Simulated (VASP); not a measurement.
# Cs2TlHgF6 (Fm-3m) in VASP: single point with PBEsol

Aim: the single point of Cs2TlHgF6 with PBEsol.

Program: VASP 6.6.1. These are calculated values, not measurements. Logs are shortened: lines on timing, memory, paths and dates and some standing lists are left out, and cuts for length are marked.

### Step 1. The cell of the first run

Symmetry: Fm-3m, No. 225, cubic system. Conventional cell: a = 9.551 Å, b = 9.551 Å, c = 9.551 Å, α = 90.00°, β = 90.00°, γ = 90.00°. Tl (site symmetry m-3m) has 6 F at 2.58 Å within 3.4 Å. Within 4.4 Å of Cs (site symmetry -43m) lie 12 F at 3.38 Å and 4 Tl at 4.14 Å and 4 Hg at 4.14 Å. F (site symmetry 4mm) has 1 Hg at 2.20 Å and 1 Tl at 2.58 Å within 2.9 Å. Within 2.9 Å of Hg (site symmetry m-3m) lie 6 F at 2.20 Å.

### Step 2. Single point, PBEsol

INCAR

```
SYSTEM = Cs2TlHgF6
ALGO = Normal
EDIFF = 1E-6
ENCUT = 520
GGA = PS
ISIF = 2
ISMEAR = -1
LASPH = .True.
LCHARG = .False.
LREAL = .False.
LWAVE = .False.
NBANDS = 54
NELM = 100
PREC = Accurate
SIGMA = 0.0499
```

KPOINTS

```
k-points
0
Gamma
  6 6 6
  0 0 0
```

POSCAR

```
Cs2TlHgF6
1.0
    0.0000000000      4.7755400000      4.7755400000
    4.7755400000      0.0000000000      4.7755400000
    4.7755400000      4.7755400000      0.0000000000
Tl Cs F Hg
1 2 6 1
Direct
    0.5000000000      0.5000000000      0.5000000000
    0.2500000000      0.2500000000      0.2500000000
    0.7500000000      0.7500000000      0.7500000000
    0.7700000000      0.2300000000      0.2300000000
    0.2300000000      0.7700000000      0.2300000000
    0.2300000000      0.7700000000      0.7700000000
    0.7700000000      0.2300000000      0.7700000000
    0.2300000000      0.2300000000      0.7700000000
    0.7700000000      0.7700000000      0.2300000000
    0.0000000000      0.0000000000      0.0000000000
```

Potentials or basis: VASP PAW PBE potentials, release 64 (Tl_d, Cs_sv, F, Hg).

Run with:

```bash
$ cat potpaw_PBE.64/Tl_d/POTCAR potpaw_PBE.64/Cs_sv/POTCAR potpaw_PBE.64/F/POTCAR potpaw_PBE.64/Hg/POTCAR > POTCAR
$ mpirun -np 1 vasp_std > vasp.out
```

OUTCAR:

```text
SYSTEM = Cs2TlHgF6
   EDIFF = 1E-6
   ENCUT = 520
   GGA = PS
   ISIF = 2
   ISMEAR = -1
   LASPH = .True.
   LREAL = .False.
   NELM = 100
   PREC = Accurate

 ion  position               nearest neighbor table
   1  0.500  0.500  0.500-   4 2.58   5 2.58   6 2.58   7 2.58   8 2.58   9 2.58
   2  0.250  0.250  0.250-
   3  0.750  0.750  0.750-
   4  0.770  0.230  0.230-  10 2.20   1 2.58
   5  0.230  0.770  0.230-  10 2.20   1 2.58
   6  0.230  0.770  0.770-  10 2.20   1 2.58
   7  0.770  0.230  0.770-  10 2.20   1 2.58
   8  0.230  0.230  0.770-  10 2.20   1 2.58
   9  0.770  0.770  0.230-  10 2.20   1 2.58
  10  0.000  0.000  0.000-   4 2.20   5 2.20   6 2.20   7 2.20   8 2.20   9 2.20

  LATTYP: Found a face centered cubic cell.
 ALAT       =     9.5510800000

  Lattice vectors:

 A1 = (   0.0000000000,   4.7755400000,   4.7755400000)
 A2 = (   4.7755400000,   0.0000000000,   4.7755400000)
 A3 = (   4.7755400000,   4.7755400000,   0.0000000000)

Analysis of symmetry for initial positions (statically):
=====================================================================
 Subroutine PRICEL returns:
 Original cell was already a primitive cell.

 Routine SETGRP: Setting up the symmetry group for a
 face centered cubic supercell.

 Subroutine GETGRP returns: Found 48 space group operations
 (whereof 48 operations were pure point group operations)
 out of a pool of 48 trial point group operations.

The static configuration has the point symmetry O_h .

Analysis of symmetry for dynamics (positions and initial velocities):
=====================================================================
 Subroutine PRICEL returns:
 Original cell was already a primitive cell.

 Routine SETGRP: Setting up the symmetry group for a
 face centered cubic supercell.

 Subroutine GETGRP returns: Found 48 space group operations
 (whereof 48 operations were pure point group operations)
 out of a pool of 48 trial point group operations.

The dynamic configuration has the point symmetry O_h .

 Subroutine INISYM returns: Found 48 space group operations
 (whereof 48 operations are pure point group operations),
 and found     1 'primitive' translations

[... 104 lines left out ...]
   NSW    =      0    number of steps for IOM
   IBRION =     -1    ionic relax: 0-MD 1-quasi-New 2-CG
   NFREE  =      0    steps in history (QN), initial steepest desc. (CG)
   ISIF   =      2    stress and relaxation
   ISYM   =      2    0-nonsym 1-usesym 2-fastsym
   POTIM  = 0.5000    time-step for ionic-motion
   TEBEG  =    0.0;   TEEND  =   0.0 temperature during run
   PSTRESS=    0.0 pullay stress
   NELECT =      85.0000    total number of electrons
   NUPDOWN=      -1.0000    fix difference up-down
   EMIN   =  10.00;   EMAX   =-10.00  energy-range for DOS
   EFERMI =   0.00;   METHOD = LEGACY
   ISMEAR =    -1;   SIGMA  =   0.05  broadening in eV -4-tet -1-fermi 0-gaus
   EFERMI_NEDOS =   21; number of points for ismear=-14 and -15
   IALGO  =     38    algorithm
   IMIX   =      4    mixing-type and parameters
     AMIX     =   0.40;   BMIX     =  1.00
     AMIX_MAG =   1.60;   BMIX_MAG =  1.00
  volume/ion in A,a.u.               =      21.78       146.99
  Fermi-wavevector in a.u.,A,eV,Ry     =   1.196324  2.260724 19.472523  1.431190
  Thomas-Fermi vector in A             =   2.332267
   LORBIT       =      0    0 simple, 1 ext, 2 COOP (PROOUT), +10 PAW based schemes
   GGA     = PS    functional components
   LHFCALC =     F    Hartree Fock is set to
   AEXX    =    0.0000 exact exchange contribution
   IVDW    =     0    specifies the selected vdW correction
   LEPSILON=     F    determine dielectric tensor
   LRPA    =     F    only Hartree local field effects (RPA)
 non-spin polarized calculation
  energy-cutoff  :      520.00
  volume of cell :      217.82
 maximum number of plane-waves:      5961
   NGX = 25   NGY = 25   NGZ = 25

 number of electron      85.0000000 magnetization

 Free energy of the ion-electron system (eV)
  ---------------------------------------------------
  ext. energy  EPLUGINS =         0.00000000
  ---------------------------------------------------
  free energy    TOTEN  =       -36.99345514 eV

  energy without entropy =      -36.98217435  energy(sigma->0) =      -36.98781475

 E-fermi :  -0.1238     XC(G=0):  -8.8967

 val. band max:       -0.1918283238   @ k =   0.5000   0.1667   0.0000
 cond. band min:      -0.0085041310   @ k =   0.5000   0.3333   0.1667
 fundamental gap:      0.1833241928
 Fermi energy:        -0.1237617982

 k-point     1 :       0.0000    0.0000    0.0000
  band No.  band energies     occupation
      1     -21.5038      2.00000
      2     -21.2564      2.00000
      3     -21.2564      2.00000
      4     -21.2459      2.00000
      5     -21.2459      2.00000
      6     -21.2459      2.00000
[... 901 lines left out ...]
     53       8.1961      0.00000
     54       8.4803      0.00000

------------------------ aborting loop because EDIFF is reached ----------------------------------------

  FORCE on cell =-STRESS in cart. coord.  units (eV):
  Direction    XX          YY          ZZ          XY          YZ          ZX
  --------------------------------------------------------------------------------------
  -------------------------------------------------------------------------------------
  Total       -2.2533723     -2.2533723     -2.2533723      0.0000000     -0.0000000      0.0000000
  in kB      -16.5747152    -16.5747152    -16.5747152      0.0000000     -0.0000000      0.0000000
  external PRESSURE =     -16.5747152 kB  Pullay stress =       0.0000000 kB

 VOLUME and BASIS-vectors are now :
 -----------------------------------------------------------------------------
  energy-cutoff  :      520.00
  volume of cell :      217.82
      direct lattice vectors                 reciprocal lattice vectors
     0.000000000  4.775540000  4.775540000    -0.104700201  0.104700201  0.104700201
     4.775540000  0.000000000  4.775540000     0.104700201 -0.104700201  0.104700201
     4.775540000  4.775540000  0.000000000     0.104700201  0.104700201 -0.104700201

 POSITION                                       TOTAL-FORCE (eV/Angst)
 -----------------------------------------------------------------------------------
      4.77554      4.77554      4.77554         0.000000      0.000000      0.000000
      2.38777      2.38777      2.38777         0.000000     -0.000000      0.000000
      7.16331      7.16331      7.16331        -0.000000     -0.000000      0.000000
      2.19675      4.77554      4.77554         0.948679      0.000000      0.000000
      4.77554      2.19675      4.77554         0.000000      0.948679      0.000000
      7.35433      4.77554      4.77554        -0.948679      0.000000      0.000000
      4.77554      7.35433      4.77554         0.000000     -0.948679      0.000000
      4.77554      4.77554      2.19675         0.000000      0.000000      0.948679
      4.77554      4.77554      7.35433         0.000000      0.000000     -0.948679
      0.00000      0.00000      0.00000         0.000000      0.000000      0.000000
 -----------------------------------------------------------------------------------
    total drift:                                0.000000      0.000000      0.000000

  FREE ENERGIE OF THE ION-ELECTRON SYSTEM (eV)
  ---------------------------------------------------
  free  energy   TOTEN  =       -36.9934551424 eV

  energy  without entropy=      -36.9821743488  energy(sigma->0) =      -36.98781475
```

OSZICAR:

```text
N       E                     dE             d eps       ncg     rms          rms(c)
DAV:   1     0.655501439541E+03    0.65550E+03   -0.43845E+04  1728   0.145E+03
DAV:   2     0.740895272647E+01   -0.64809E+03   -0.63069E+03  2054   0.341E+02
DAV:   3    -0.416529060605E+02   -0.49062E+02   -0.48753E+02  2004   0.952E+01
DAV:   4    -0.421807203763E+02   -0.52781E+00   -0.52703E+00  1976   0.107E+01
DAV:   5    -0.421865956856E+02   -0.58753E-02   -0.58740E-02  2034   0.107E+00    0.178E+01
DAV:   6    -0.371135629691E+02    0.50730E+01   -0.21004E+01  2264   0.326E+01    0.154E+01
DAV:   7    -0.371056192707E+02    0.79437E-02   -0.28079E+00  1896   0.807E+00    0.918E+00
DAV:   8    -0.370218856377E+02    0.83734E-01   -0.66595E-01  1930   0.437E+00    0.173E+00
DAV:   9    -0.369910312717E+02    0.30854E-01   -0.10800E-01  2194   0.186E+00    0.347E-01
DAV:  10    -0.369925149166E+02   -0.14836E-02   -0.15997E-02  1908   0.543E-01    0.170E-01
DAV:  11    -0.369932716014E+02   -0.75668E-03   -0.85071E-04  1986   0.164E-01    0.997E-02
DAV:  12    -0.369934365757E+02   -0.16497E-03   -0.23584E-04  1916   0.102E-01    0.546E-02
DAV:  13    -0.369934504378E+02   -0.13862E-04   -0.21256E-05  2012   0.219E-02    0.186E-02
DAV:  14    -0.369934548764E+02   -0.44386E-05   -0.78947E-06  1780   0.171E-02    0.331E-03
DAV:  15    -0.369934551424E+02   -0.26594E-06   -0.91754E-07  1288   0.594E-03
   1 F= -.36993455E+02 E0= -.36987815E+02  d E =-.112808E-01
```

stdout:

```text
POSCAR found type information on POSCAR TlCsF Hg
 POSCAR found :  4 types and      10 ions
 scaLAPACK will be used
 -----------------------------------------------------------------------------
|                                                                             |
|                                                                             |
|     You enforced a specific xc type in the INCAR file but a different       |
|     I HOPE YOU KNOW WHAT YOU ARE DOING!                                     |
|                                                                             |
 -----------------------------------------------------------------------------

 LDA part: xc-table for (Slater+PW92), standard interpolation
 POSCAR, INCAR and KPOINTS ok, starting setup
 FFT: planning ... GRIDC
 FFT: planning ... GRID_SOFT
 FFT: planning ... GRID
 WAVECAR not read
 entering main loop
```

Wall time 3.5 min (1 thread of Intel Xeon Platinum 8259CL at 2.50GHz (Skylake/Cascade Lake), shared host); peak memory 0.45 GiB.

Results:

| Property | Result |
| --- | --- |
| Free energy | -36.9935 eV |
| Pressure | -1.7 GPa |
| Largest force | 0.949 eV/Å |
| Band gap on the k mesh | zero (an odd number of electrons rules out a gap without spin polarisation) |

Forces in eV/Å, atoms in the order of the input:
```
Tl   0.000  0.000  0.000
Cs   0.000  0.000  0.000
Cs   0.000  0.000  0.000
F    0.949  0.000  0.000
F    0.000  0.949  0.000
F   -0.949  0.000  0.000
F    0.000 -0.949  0.000
F    0.000  0.000  0.949
F    0.000  0.000 -0.949
Hg   0.000  0.000  0.000
```

Caveat: the PAW data sets were made with another functional, which shifts forces and pressure a little; spin-orbit coupling is left out, which moves the levels of the heavy elements; an odd number of electrons without spin polarisation forces a metal; a magnetic or distorted state may lie lower.

The gap in the log of VASP goes by the Fermi energy; the results here count the filled bands.